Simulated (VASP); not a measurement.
Level of theory: PBEsol GGA, VASP's PBE PAW potentials (set 64) (plane waves; VASP).

A VASP calculation is set up with these files.

### KPOINTS
```
k-points along high-symmetry lines
12
Line-mode
Reciprocal
  0.000000   0.000000   0.000000 ! GAMMA
  0.000000   0.000000   0.500000 ! A

  0.000000   0.000000   0.500000 ! A
 -0.442768   0.442768   0.500000 ! I_2

 -0.557232  -0.442768   0.500000 ! I
 -0.500000  -0.500000   0.500000 ! M_2

 -0.500000  -0.500000   0.500000 ! M_2
  0.000000   0.000000   0.000000 ! GAMMA

  0.000000   0.000000   0.000000 ! GAMMA
 -0.500000   0.500000   0.000000 ! Y

 -0.500000   0.000000   0.500000 ! L_2
  0.000000   0.000000   0.000000 ! GAMMA

  0.000000   0.000000   0.000000 ! GAMMA
 -0.500000   0.000000   0.000000 ! V_2
```

File POSCAR:
```
Na2CN2
3.519460
  0.7106082810  -0.7035873543   0.0008905387
  0.7106082810   0.7035873543   0.0008905387
 -0.5289190198   0.0000000000   1.4789012067
Na C N
2 1 2
Cart
  0.0961807208   0.0000000000   1.0215321886
  0.7961168213   0.0000000000   0.4591500956
  0.0000000000   0.0000000000   0.0000000000
  0.1021494755   0.0000000000   0.3378236952
  0.7901480667  -0.0000000000   1.1428585889
```

INCAR:
```
SYSTEM  =  Na2CN2
PREC  =  Accurate; ENCUT  =  520; LREAL  =  .FALSE.
LASPH  =  .TRUE.; ICHARG  =  11
EDIFF  =  1E-7; NELM  =  100; ALGO  =  Normal
ISMEAR  =  0; SIGMA  =  0.05
GGA  =  PS
LWAVE  =  .FALSE.; LCHARG  =  .FALSE.; LORBIT  =  11
```

POTCAR, in this order: Na_pv C N (PBE.64 set). Program: vasp_std. Read from the step before: CHGCAR.

The run wrote:

### OSZICAR
```
       N       E                     dE             d eps       ncg     rms          rms(c)
DAV:   1     0.247556209048E+03    0.24756E+03   -0.15311E+04  3026   0.183E+03
DAV:   2    -0.734426006162E+01   -0.25490E+03   -0.24811E+03  3482   0.434E+02
DAV:   3    -0.305754052812E+02   -0.23231E+02   -0.22586E+02  3580   0.132E+02
DAV:   4    -0.313167212878E+02   -0.74132E+00   -0.73850E+00  3992   0.236E+01
DAV:   5    -0.313276034630E+02   -0.10882E-01   -0.10875E-01  3758   0.286E+00
DAV:   6    -0.313278452582E+02   -0.24180E-03   -0.24179E-03  4084   0.457E-01
DAV:   7    -0.313278544365E+02   -0.91783E-05   -0.91783E-05  3826   0.820E-02
DAV:   8    -0.313278548514E+02   -0.41492E-06   -0.41492E-06  4142   0.162E-02
DAV:   9    -0.313278548740E+02   -0.22588E-07   -0.22570E-07  3484   0.342E-03
   1 F= -.31327855E+02 E0= -.31327855E+02  d E =-.120674E-12
```

**OUTCAR**
```
 val. band max:        1.3170538612   @ k =   0.0000   0.0000   0.5000

 cond. band min:       4.3586273456   @ k =   0.0000   0.0000   0.0000



 k-point     1 :       0.0000    0.0000    0.0000
  band No.  band energies     occupation
      1     -20.9923      2.00000
      2     -20.9016      2.00000
      3     -20.8878      2.00000
      4     -20.8818      2.00000
      5     -20.8481      2.00000
      6     -20.8410      2.00000
      7     -16.2684      2.00000
      8     -14.0887      2.00000
      9      -4.4867      2.00000
     10      -2.6120      2.00000
     11      -2.5050      2.00000
     12      -2.3033      2.00000
     13       1.0042      2.00000
     14       1.1345      2.00000
     15       4.3586      0.00000
     16       7.6082      0.00000
     17       7.9248      0.00000
     18       8.9057      0.00000

 k-point     2 :       0.0000    0.0000    0.0455
  band No.  band energies     occupation
      1     -20.9919      2.00000
      2     -20.9022      2.00000
      3     -20.8878      2.00000
      4     -20.8819      2.00000
      5     -20.8481      2.00000
      6     -20.8409      2.00000
      7     -16.2673      2.00000
      8     -14.0902      2.00000
      9      -4.4776      2.00000
     10      -2.6159      2.00000
     11      -2.5058      2.00000
     12      -2.3137      2.00000
     13       1.0078      2.00000
     14       1.1381      2.00000
     15       4.3705      0.00000
     16       7.6055      0.00000
     17       7.9160      0.00000
     18       8.8689      0.00000

 k-point     3 :       0.0000    0.0000    0.0909
  band No.  band energies     occupation
      1     -20.9907      2.00000
      2     -20.9040      2.00000
      3     -20.8877      2.00000
      4     -20.8821      2.00000
      5     -20.8480      2.00000
      6     -20.8407      2.00000
      7     -16.2640      2.00000
      8     -14.0944      2.00000
      9      -4.4506      2.00000
     10      -2.6288      2.00000
...
```

The density is held fixed in this step, so its total energy and stress have no physical meaning.

The structure comes from a computed database's Na2CN2 entry (C2/m); how it stands against other phases isn't given here. It was relaxed first.
